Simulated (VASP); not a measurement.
Here is the system:

```
CuRhO2
1.0
    1.54325     0.89099     5.69544
   -1.54325     0.89099     5.69544
    0.00000    -1.78199     5.69544
Cu Rh O
1 1 2
Direct
  0.00000   0.00000   0.00000
  0.50000   0.50000   0.50000
  0.89265   0.89265   0.89265
  0.10735   0.10735   0.10735
```

Calculation: r2SCAN meta-GGA, VASP's PBE PAW potentials (set 64) (plane waves; VASP). Run with 520 eV cut-off, 9×9×9 Γ-centred mesh, tetrahedra with Blöchl corrections, potentials Cu Rh_pv O.

Problem. Give the energies of bands 9 to 22 at the high-symmetry points, in eV from the valence-band maximum.

Solution. 
| band | Γ | T | H2 | L | S0 | F |
|---|---|---|---|---|---|---|
| 9 | -4.27 | -5.92 | -6.02 | -5.76 | -6.05 | -5.85 |
| 10 | -3.53 | -3.84 | -5.50 | -5.28 | -5.51 | -4.42 |
| 11 | -3.27 | -3.84 | -4.62 | -4.60 | -4.62 | -4.21 |
| 12 | -3.27 | -3.42 | -2.07 | -2.52 | -2.06 | -2.84 |
| 13 | -2.14 | -1.98 | -1.90 | -1.83 | -1.92 | -2.29 |
| 14 | -2.14 | -1.98 | -1.89 | -1.49 | -1.91 | -1.80 |
| 15 | -1.94 | -1.89 | -1.66 | -1.46 | -1.60 | -1.46 |
| 16 | -1.94 | -1.89 | -1.46 | -1.36 | -1.48 | -1.44 |
| 17 | -1.63 | -1.12 | -1.25 | -1.04 | -1.26 | -1.04 |
| 18 | -1.63 | -1.12 | -0.63 | -0.73 | -0.60 | -0.85 |
| 19 | -0.86 | -0.38 | -0.01 | -0.50 | -0.01 | -0.21 |
| 20 | 2.47 | 2.83 | 2.25 | 2.23 | 2.21 | 2.04 |
| 21 | 3.12 | 2.83 | 2.28 | 2.77 | 2.28 | 3.04 |
| 22 | 3.12 | 3.62 | 4.99 | 3.48 | 5.27 | 3.31 |

The gap is indirect, 1.00 eV, from the valence maximum at S2-F at 0.14 to the conduction minimum at (0.44, 0.44, 0.11).

The structure comes from a computed database's CuRhO2 entry (R-3m); how it stands against other phases isn't given here. It was relaxed first.
